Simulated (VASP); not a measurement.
These are PW91 GGA, VASP's PBE PAW potentials (set 64) (plane waves; VASP) values and carry that method's errors.

A VASP calculation is set up with these files.

INCAR:
```
SYSTEM=Li2Se
PREC=Accurate; ENCUT=520; LREAL=F
LASPH=T; ICHARG=11
EDIFF=1E-7; NELM=100; ALGO=Normal
LMAXMIX=4
ISMEAR=0; SIGMA=0.05
GGA=91
LWAVE=F; LCHARG=F; LORBIT=11
```

File POSCAR:
```
Li2Se
1
    0.0000000000     3.0029779629     3.0029779629
    3.0029779629     0.0000000000     3.0029779629
    3.0029779629     3.0029779629     0.0000000000
Li Se
2 1
Direct
  0.2500000000   0.2500000000   0.2500000000
  0.7500000000   0.7500000000   0.7500000000
  0.0000000000   1.0000000000   0.0000000000
```

### KPOINTS
```
k-points along high-symmetry lines
15
Line-mode
Reciprocal
  0.000000   0.000000   0.000000 ! GAMMA
  0.500000   0.000000   0.500000 ! X

  0.500000   0.000000   0.500000 ! X
  0.625000   0.250000   0.625000 ! U

  0.375000   0.375000   0.750000 ! K
  0.000000   0.000000   0.000000 ! GAMMA

  0.000000   0.000000   0.000000 ! GAMMA
  0.500000   0.500000   0.500000 ! L

  0.500000   0.500000   0.500000 ! L
  0.500000   0.250000   0.750000 ! W

  0.500000   0.250000   0.750000 ! W
  0.500000   0.000000   0.500000 ! X
```

POTCAR, in this order: Li_sv Se (PBE.64 set). Program: vasp_std. Read from the step before: CHGCAR.

The run wrote:

OSZICAR:
```
       N       E                     dE             d eps       ncg     rms          rms(c)
DAV:   1     0.377596346400E+02    0.37760E+02   -0.57784E+03  1800   0.117E+03
DAV:   2    -0.434410281771E+01   -0.42104E+02   -0.40019E+02  2174   0.188E+02
DAV:   3    -0.103016736396E+02   -0.59576E+01   -0.59419E+01  3248   0.536E+01
DAV:   4    -0.105749023874E+02   -0.27323E+00   -0.27307E+00  2478   0.122E+01
DAV:   5    -0.105809742539E+02   -0.60719E-02   -0.60712E-02  2768   0.166E+00
DAV:   6    -0.105810618511E+02   -0.87597E-04   -0.87597E-04  2484   0.177E-01
DAV:   7    -0.105810648938E+02   -0.30427E-05   -0.30427E-05  2872   0.235E-02
DAV:   8    -0.105810649743E+02   -0.80463E-07   -0.80451E-07  2516   0.296E-03
   1 F= -.10581065E+02 E0= -.10581065E+02  d E =-.701546E-16
```

OUTCAR:
```
 val. band max:        0.9531648102   @ k =   0.0000   0.0000   0.0000

 cond. band min:       3.9343510040   @ k =   0.5000   0.0000   0.5000



 k-point     1 :       0.0000    0.0000    0.0000
  band No.  band energies     occupation
      1     -43.8834      2.00000
      2     -43.8600      2.00000
      3     -10.4189      2.00000
      4       0.9532      2.00000
      5       0.9532      2.00000
      6       0.9532      2.00000
      7       4.3497      0.00000
      8       6.5957      0.00000
      9       6.5957      0.00000
     10       6.5957      0.00000

 k-point     2 :       0.0357    0.0000    0.0357
  band No.  band energies     occupation
      1     -43.8833      2.00000
      2     -43.8600      2.00000
      3     -10.4135      2.00000
      4       0.8962      2.00000
      5       0.9277      2.00000
      6       0.9277      2.00000
      7       4.4198      0.00000
      8       6.6025      0.00000
      9       6.6401      0.00000
     10       6.6401      0.00000

 k-point     3 :       0.0714    0.0000    0.0714
  band No.  band energies     occupation
      1     -43.8830      2.00000
      2     -43.8603      2.00000
      3     -10.3973      2.00000
      4       0.7408      2.00000
      5       0.8546      2.00000
      6       0.8546      2.00000
      7       4.6096      0.00000
      8       6.6226      0.00000
      9       6.7697      0.00000
     10       6.7697      0.00000

 k-point     4 :       0.1071    0.0000    0.1071
  band No.  band energies     occupation
      1     -43.8826      2.00000
      2     -43.8607      2.00000
      3     -10.3711      2.00000
      4       0.5209      2.00000
      5       0.7424      2.00000
      6       0.7424      2.00000
      7       4.8671      0.00000
      8       6.6550      0.00000
      9       6.9758      0.00000
     10       6.9758      0.00000

 k-point     5 :       0.1429    0.0000    0.1429
  band No.  band energies     occupation
...
```

The density is held fixed in this step, so its total energy and stress have no physical meaning.

The compound is Li2Se in the antifluorite structure. It was relaxed first.
